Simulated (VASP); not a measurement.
Set up this calculation in VASP 6.6.1, as the native input.

```
Task                   : relaxation of cell and atoms
Functional             : PBE
Potentials or basis    : VASP PAW PBE potentials, release 64 (In_d, Bi_d, O)
Cutoff                 : 520 eV
k mesh                 : 3 × 3 × 3
Occupations            : gaussian, width 0.15 eV
Spin                   : no spin polarisation
Further INCAR settings : PREC = Normal; LREAL = Auto; ALGO = Fast; EDIFF = 0.0001; IBRION = 2; EDIFFG = -0.08; NSW = 24; ISIF = 3
```

The structure of InBiO4 lies in POSCAR:

```
InBiO4
1.0
    5.1800000000      0.0000000000      0.0000000000
    0.0000000000      6.1800000000      0.0000000000
   -0.1153927300      0.0000000000      5.5087915700
In Bi O
2 2 8
Direct
    0.5000000000      0.6800000000      0.2500000000
    0.5000000000      0.3200000000      0.7500000000
    0.0000000000      0.8200000000      0.7500000000
    0.0000000000      0.1800000000      0.2500000000
    0.2600000000      0.6200000000      0.9000000000
    0.7400000000      0.6200000000      0.6000000000
    0.2200000000      0.8900000000      0.4200000000
    0.7800000000      0.8900000000      0.0800000000
    0.7400000000      0.3800000000      0.1000000000
    0.2600000000      0.3800000000      0.4000000000
    0.7800000000      0.1100000000      0.5800000000
    0.2200000000      0.1100000000      0.9200000000
```

The cell was built by a generator and needn't be a form met in nature.

The input as run:

INCAR

```
  PREC = Normal
  ENCUT = 520
  EDIFF = 1E-4
  ISMEAR = 0
  SIGMA = 0.15
  LREAL = Auto
  LASPH = T
  NELM = 60
  ALGO = Fast
  ISIF = 3
  LWAVE = F
  LCHARG = F
  GGA = PE
  IBRION = 2
  NSW = 24
  EDIFFG = -0.08
```

KPOINTS

```
regular mesh
0
Gamma
  3 3 3
```

Potentials or basis: VASP PAW PBE potentials, release 64 (In_d, Bi_d, O).

Launch:

```bash
$ cat potpaw_PBE.64/In_d/POTCAR potpaw_PBE.64/Bi_d/POTCAR potpaw_PBE.64/O/POTCAR > POTCAR
$ mpirun -np 1 vasp_std > vasp.out
```

Results of the run:

* Relaxed volume: 13.71 Å³/atom
* Relaxed cell: a = 4.983 Å, b = 5.980 Å, c = 5.525 Å, α = 90.00°, β = 91.55°, γ = 90.00°
* Space group after relaxing (to 0.05 Å): P2/c (No. 13)
* Energy gained by relaxing: 81.9 meV/atom
* Ionic steps: 12
* Pressure after relaxing: 0.1 GPa
* Largest force after relaxing: 0.055 eV/Å
* Band gap on the k mesh: none (metal or under the smearing width)

Caveat: the k mesh is coarse (spacing up to 0.40 Å⁻¹), so the values aren't converged; spin-orbit coupling is left out, which moves the levels of the heavy elements; the relaxation stopped at a loose force limit of 0.08 eV/Å, so its end isn't a converged minimum.

It took 7.8 min on 1 thread of Intel(R) Xeon(R) Platinum 8259CL CPU @ 2.50GHz (Skylake/Cascade Lake), with other jobs on the host, peak memory 0.23 GiB.
